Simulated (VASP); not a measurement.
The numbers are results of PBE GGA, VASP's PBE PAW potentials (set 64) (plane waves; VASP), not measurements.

A VASP calculation is set up with these files.

**KPOINTS**
```
K-points
0
gamma
  7 7 7
0 0 0
```

INCAR:
```
! general
SYSTEM  = Mg2Sn
PREC    = Accurate
ENCUT   = 400
LREAL   = .FALSE.
LASPH   = .TRUE.

! electronic loop
EDIFF   = 1E-6
NELM    = 100
ALGO    = Normal
LMAXMIX = 4

! smearing
ISMEAR  = 1
SIGMA   = 0.1

! functional
GGA     = PE

! ions
IBRION  = 2
NSW     = 60
ISIF    = 3
EDIFFG  = -0.02

! output
LWAVE   = .FALSE.
LCHARG  = .FALSE.
```

POSCAR:
```
Mg2Sn
1
   -0.0000000000     3.4118754978     3.4118754978
    3.4118754978     0.0000000000     3.4118754978
    3.4118754978     3.4118754978     0.0000000000
Mg Sn
2 1
Direct
  0.2500000000   0.2500000000   0.2500000000
  0.7500000000   0.7500000000   0.7500000000
  0.0000000000   0.0000000000   0.0000000000
```

POTCAR, in this order: Mg Sn_d (PBE.64 set). Program: vasp_std.

Output

File OUTCAR:
```
 ion  position               nearest neighbor table
   1  0.250  0.250  0.250-   3 2.95   3 2.95   3 2.95   3 2.95   2 3.41   2 3.41   2 3.41   2 3.41
                             2 3.41   2 3.41
   2  0.750  0.750  0.750-   3 2.95   3 2.95   3 2.95   3 2.95   1 3.41   1 3.41   1 3.41   1 3.41
                             1 3.41   1 3.41
   3  0.000  0.000  0.000-   2 2.95   2 2.95   2 2.95   1 2.95   1 2.95   1 2.95   2 2.95   1 2.95
  LATTYP: Found a face centered cubic cell.
 ALAT       =     6.8237509956
 Subroutine PRICEL returns:
 Original cell was already a primitive cell.
 Subroutine GETGRP returns: Found 48 space group operations
The static configuration has the point symmetry O_h .
The dynamic configuration has the point symmetry O_h .
 Subroutine INISYM returns: Found 48 space group operations
 Subroutine IBZKPT returns following result:
 Found     20 irreducible k-points:

 Following reciprocal coordinates:
            Coordinates               Weight
  0.000000  0.000000  0.000000      1.000000
  0.142857  0.000000  0.000000      8.000000
  0.285714  0.000000  0.000000      8.000000
  0.428571  0.000000  0.000000      8.000000
  0.142857  0.142857  0.000000      6.000000
  0.285714  0.142857  0.000000     24.000000
  0.428571  0.142857  0.000000     24.000000
 -0.428571  0.142857  0.000000     24.000000
 -0.285714  0.142857  0.000000     24.000000
 -0.142857  0.142857  0.000000     12.000000
  0.285714  0.285714  0.000000      6.000000
  0.428571  0.285714  0.000000     24.000000
 -0.428571  0.285714  0.000000     24.000000
 -0.285714  0.285714  0.000000     12.000000
  0.428571  0.428571  0.000000      6.000000
 -0.428571  0.428571  0.000000     12.000000
  0.428571  0.285714  0.142857     24.000000
 -0.428571  0.285714  0.142857     48.000000
 -0.428571  0.428571  0.142857     24.000000
 -0.285714  0.428571  0.142857     24.000000
   k-points           NKPTS =     20   k-points in BZ     NKDIM =     20   number of bands    NBANDS=     13
...
```

### OSZICAR
```
       N       E                     dE             d eps       ncg     rms          rms(c)
DAV:   1     0.800999494108E+02    0.80100E+02   -0.75722E+03   520   0.116E+03
DAV:   2    -0.157347029528E+01   -0.81673E+02   -0.80495E+02   530   0.277E+02
DAV:   3    -0.756771831753E+01   -0.59942E+01   -0.59446E+01   670   0.776E+01
DAV:   4    -0.771528052003E+01   -0.14756E+00   -0.14752E+00   599   0.133E+01
DAV:   5    -0.772111550224E+01   -0.58350E-02   -0.58347E-02   707   0.233E+00    0.318E+00
DAV:   6    -0.748116068362E+01    0.23995E+00   -0.27855E-01   625   0.240E+00    0.178E+00
DAV:   7    -0.741939171485E+01    0.61769E-01   -0.21867E-01   640   0.311E+00    0.473E-01
DAV:   8    -0.742078052681E+01   -0.13888E-02   -0.16132E-02   610   0.171E+00    0.170E-01
DAV:   9    -0.742103123861E+01   -0.25071E-03   -0.17811E-03   655   0.517E-01    0.437E-02
DAV:  10    -0.742099224700E+01    0.38992E-04   -0.17607E-04   586   0.850E-02    0.173E-02
DAV:  11    -0.742100726283E+01   -0.15016E-04   -0.54929E-05   578   0.749E-02    0.135E-02
DAV:  12    -0.742100716767E+01    0.95158E-07   -0.36057E-06   637   0.200E-02
   1 F= -.74210072E+01 E0= -.74210554E+01  d E =-.742101E+01
       N       E                     dE             d eps       ncg     rms          rms(c)
DAV:   1    -0.742689484312E+01   -0.58876E-02   -0.11171E-01   645   0.553E+00    0.379E-01
DAV:   2    -0.742245459194E+01    0.44403E-02   -0.84913E-03   640   0.153E+00    0.169E-01
DAV:   3    -0.742157615923E+01    0.87843E-03   -0.22138E-03   650   0.750E-01    0.336E-02
DAV:   4    -0.742152294430E+01    0.53215E-04   -0.93787E-05   577   0.852E-02    0.958E-03
DAV:   5    -0.742151911664E+01    0.38277E-05   -0.54727E-06   742   0.179E-02    0.354E-03
DAV:   6    -0.742151938164E+01   -0.26500E-06   -0.20152E-06   300   0.232E-02
   2 F= -.74215194E+01 E0= -.74216114E+01  d E =-.512214E-03
```

**OUTCAR**
```
------------------------ aborting loop because EDIFF is reached ----------------------------------------
  FORCE on cell =-STRESS in cart. coord.  units (eV):
  Direction    XX          YY          ZZ          XY          YZ          ZX
  --------------------------------------------------------------------------------------
  Total       -0.0331210     -0.0331210     -0.0331210      0.0000000      0.0000000      0.0000000
  in kB       -0.6718754     -0.6718754     -0.6718754      0.0000000      0.0000000      0.0000000
  external PRESSURE =      -0.6718754 kB  Pullay stress =       0.0000000 kB
  volume of cell :       78.98
      direct lattice vectors                 reciprocal lattice vectors
    -0.000000000  3.405375374  3.405375374    -0.146826692  0.146826692  0.146826692
     3.405375374  0.000000000  3.405375374     0.146826692 -0.146826692  0.146826692
     3.405375374  3.405375374  0.000000000     0.146826692  0.146826692 -0.146826692
  FREE ENERGIE OF THE ION-ELECTRON SYSTEM (eV)
  ---------------------------------------------------
  free  energy   TOTEN  =        -7.4215193816 eV

  energy  without entropy=       -7.4217955315  energy(sigma->0) =       -7.42161143

 reached required accuracy - stopping structural energy minimisation
```
(Selected blocks of OUTCAR.)

CONTCAR:
```
Mg2Sn
   1.00000000000000
    -0.0000000000000000    3.4053753739814869    3.4053753739814869
     3.4053753739814869    0.0000000000000000    3.4053753739814869
     3.4053753739814869    3.4053753739814869    0.0000000000000000
  Mg              Sn
     2     1
Direct
     0.2500000000000000    0.2500000000000000    0.2500000000000000
     0.7500000000000000    0.7500000000000000    0.7500000000000000
     0.0000000000000000    1.0000000000000000    1.0000000000000000
```

The compound is Mg2Sn in the antifluorite structure. This run relaxes it. Symmetry was kept, so distortions that lower it aren't found. The start is the result of an earlier pass.
